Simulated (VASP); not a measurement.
Computed with PBE GGA, VASP's PBE PAW potentials (set 64) (plane waves; VASP).

The input files of a VASP run:

INCAR:
```
SYSTEM = Li2Se
PREC = Accurate; ENCUT = 620; LREAL = F
LASPH = T
EDIFF = 1E-6; NELM = 100; ALGO = Normal
LMAXMIX = 4
ISMEAR = 0; SIGMA = 0.05
GGA = PE
IBRION = 2; NSW = 40; ISIF = 3
EDIFFG = -0.02; PSTRESS = 450
LWAVE = F; LCHARG = F
```

File POSCAR:
```
Li2Se
1
    0.0000000000     2.6241381471     2.6241381471
    2.6241381471     0.0000000000     2.6241381471
    2.6241381471     2.6241381471     0.0000000000
Li Se
2 1
Direct
  0.2500000000   0.2500000000   0.2500000000
  0.7500000000   0.7500000000   0.7500000000
  0.0000000000   0.0000000000   0.0000000000
```

**KPOINTS**
```
Regular mesh
0
G
 7 7 7
0 0 0
```

POTCAR, in this order: Li_sv Se (PBE.64 set). Program: vasp_std.

The resulting files:

File OSZICAR:
```
       N       E                     dE             d eps       ncg     rms          rms(c)
DAV:   1     0.452636355010E+02    0.45264E+02   -0.68477E+03   400   0.143E+03
DAV:   2    -0.426913375099E+01   -0.49533E+02   -0.47682E+02   486   0.218E+02
DAV:   3    -0.982657284734E+01   -0.55574E+01   -0.55342E+01   650   0.587E+01
DAV:   4    -0.100845120249E+02   -0.25794E+00   -0.25775E+00   580   0.124E+01
DAV:   5    -0.100863683963E+02   -0.18564E-02   -0.18563E-02   548   0.123E+00    0.341E+00
DAV:   6    -0.992311959369E+01    0.16325E+00   -0.22789E-01   440   0.235E+00    0.224E+00
DAV:   7    -0.990339323044E+01    0.19726E-01   -0.15694E-01   540   0.214E+00    0.866E-01
DAV:   8    -0.990789110796E+01   -0.44979E-02   -0.17418E-02   496   0.103E+00    0.214E-01
DAV:   9    -0.990784944539E+01    0.41663E-04   -0.49767E-04   544   0.171E-01    0.786E-02
DAV:  10    -0.990794806544E+01   -0.98620E-04   -0.17967E-04   436   0.113E-01    0.222E-02
DAV:  11    -0.990795026544E+01   -0.22000E-05   -0.10472E-05   600   0.326E-02    0.971E-03
DAV:  12    -0.990795284932E+01   -0.25839E-05   -0.15767E-06   438   0.123E-02    0.635E-03
DAV:  13    -0.990795293589E+01   -0.86572E-07   -0.25464E-07   236   0.493E-03
   1 F= 0.24265400E+00 E0= 0.24265400E+00  d E =0.242654E+00
       N       E                     dE             d eps       ncg     rms          rms(c)
DAV:   1    -0.907065374256E+01    0.83730E+00   -0.17320E+01   428   0.397E+01    0.663E+00
DAV:   2    -0.860044763998E+01    0.47021E+00   -0.15757E+00   454   0.123E+01    0.329E+00
DAV:   3    -0.842243330297E+01    0.17801E+00   -0.51889E-01   420   0.459E+00    0.182E+00
DAV:   4    -0.842160798654E+01    0.82532E-03   -0.29498E-02   574   0.124E+00    0.554E-01
DAV:   5    -0.841997716278E+01    0.16308E-02   -0.97890E-03   534   0.716E-01    0.196E-01
DAV:   6    -0.841967610744E+01    0.30106E-03   -0.68517E-04   550   0.294E-01    0.799E-02
DAV:   7    -0.841967317718E+01    0.29303E-05   -0.43013E-05   524   0.691E-02    0.102E-02
DAV:   8    -0.841967358276E+01   -0.40558E-06   -0.45077E-06   430   0.238E-02
   2 F= 0.16924567E+00 E0= 0.16924567E+00  d E =-.734083E-01
       N       E                     dE             d eps       ncg     rms          rms(c)
DAV:   1    -0.924755498163E+01   -0.82788E+00   -0.26869E+00   420   0.142E+01    0.233E+00
DAV:   2    -0.917408220736E+01    0.73473E-01   -0.38022E-01   562   0.502E+00    0.139E+00
DAV:   3    -0.914380877034E+01    0.30273E-01   -0.74284E-02   416   0.174E+00    0.576E-01
DAV:   4    -0.914328545711E+01    0.52331E-03   -0.42330E-03   580   0.467E-01    0.278E-01
DAV:   5    -0.914319139768E+01    0.94059E-04   -0.65894E-04   626   0.222E-01    0.614E-02
DAV:   6    -0.914317558164E+01    0.15816E-04   -0.97625E-05   548   0.103E-01    0.183E-02
DAV:   7    -0.914317731390E+01   -0.17323E-05   -0.81730E-06   512   0.276E-02    0.122E-03
DAV:   8    -0.914317739885E+01   -0.84957E-07   -0.64378E-07   264   0.913E-03
   3 F= 0.77364471E-01 E0= 0.77364471E-01  d E =-.165290E+00
```

### OUTCAR
```
------------------------ aborting loop because EDIFF is reached ----------------------------------------
  FORCE on cell =-STRESS in cart. coord.  units (eV):
  Direction    XX          YY          ZZ          XY          YZ          ZX
  --------------------------------------------------------------------------------------
  Total        9.1958999      9.1958999      9.1958999      0.0000000      0.0000000     -0.0000000
  in kB      448.7973695    448.7973695    448.7973695      0.0000000      0.0000000     -0.0000000
  external PRESSURE =      -1.2026305 kB  Pullay stress =     450.0000000 kB
  volume of cell :       32.83
      direct lattice vectors                 reciprocal lattice vectors
     0.000000000  2.541410612  2.541410612    -0.196741132  0.196741132  0.196741132
     2.541410612 -0.000000000  2.541410612     0.196741132 -0.196741132  0.196741132
     2.541410612  2.541410612 -0.000000000     0.196741132  0.196741132 -0.196741132
 POSITION                                       TOTAL-FORCE (eV/Angst)
 -----------------------------------------------------------------------------------
      1.27071      1.27071      1.27071        -0.000000     -0.000000      0.000000
      3.81212      3.81212      3.81212         0.000000      0.000000      0.000000
      0.00000      0.00000     -0.00000        -0.000000     -0.000000     -0.000000
 -----------------------------------------------------------------------------------
    total drift:                                0.000000     -0.000000      0.000000
  FREE ENERGIE OF THE ION-ELECTRON SYSTEM (eV)
  ---------------------------------------------------
  free  energy   TOTEN  =        -9.1431773989 eV

  energy  without entropy=       -9.1431773989  energy(sigma->0) =       -9.14317740
  enthalpy is  TOTEN    =         0.0773644713 eV   P V=        9.2205418701

 reached required accuracy - stopping structural energy minimisation
```
(Selected blocks of OUTCAR.)

### CONTCAR
```
Li2Se
   1.00000000000000
     0.0000000000000000    2.5414106122316227    2.5414106122316227
     2.5414106122316227   -0.0000000000000000    2.5414106122316227
     2.5414106122316227    2.5414106122316227   -0.0000000000000000
  Li              Se
     2     1
Direct
     0.2500000000000000    0.2500000000000000    0.2500000000000000
     0.7500000000000000    0.7500000000000000    0.7500000000000000
     0.0000000000000000    0.0000000000000000    0.0000000000000000
```

**OUTCAR**
```
 val. band max:        4.8708475861   @ k =   0.0000   0.0000   0.0000

 cond. band min:       7.2018182347   @ k =   0.4286   0.4286   0.0000


 Fermi energy:         5.0994872460

 k-point     1 :       0.0000    0.0000    0.0000
  band No.  band energies     occupation
      1     -39.7543      2.00000
      2     -39.5907      2.00000
      3      -8.3705      2.00000
      4       4.8708      2.00000
      5       4.8708      2.00000
      6       4.8708      2.00000
      7      10.3630      0.00000
      8      10.3630      0.00000
      9      10.3630      0.00000
     10      10.9121      0.00000

 k-point     2 :       0.1429    0.0000    0.0000
  band No.  band energies     occupation
      1     -39.7452      2.00000
      2     -39.5977      2.00000
      3      -8.2405      2.00000
      4       3.4386      2.00000
      5       4.5989      2.00000
      6       4.5989      2.00000
      7      10.8607      0.00000
      8      10.8608      0.00000
      9      10.8970      0.00000
     10      12.1613      0.00000

 k-point     3 :       0.2857    0.0000    0.0000
  band No.  band energies     occupation
      1     -39.7199      2.00000
      2     -39.6176      2.00000
      3      -7.9048      2.00000
      4       1.3002      2.00000
      5       4.1230      2.00000
      6       4.1230      2.00000
      7      11.1531      0.00000
      8      11.1532      0.00000
      9      11.6010      0.00000
     10      14.0651      0.00000

 k-point     4 :       0.4286    0.0000    0.0000
  band No.  band energies     occupation
      1     -39.6847      2.00000
      2     -39.6482      2.00000
      3      -7.5745      2.00000
      4      -0.0559      2.00000
      5       3.8234      2.00000
      6       3.8234      2.00000
      7      10.7677      0.00000
      8      10.7677      0.00000
      9      12.3033      0.00000
     10      14.8307      0.00000

 k-point     5 :       0.1429    0.1429    0.0000
...
```

Energy and stress use the plane-wave basis of the starting cell.

The compound is Li2Se in the antifluorite structure. This run relaxes it under an external pressure of 45 GPa. Symmetry was kept, so distortions that lower it aren't found.
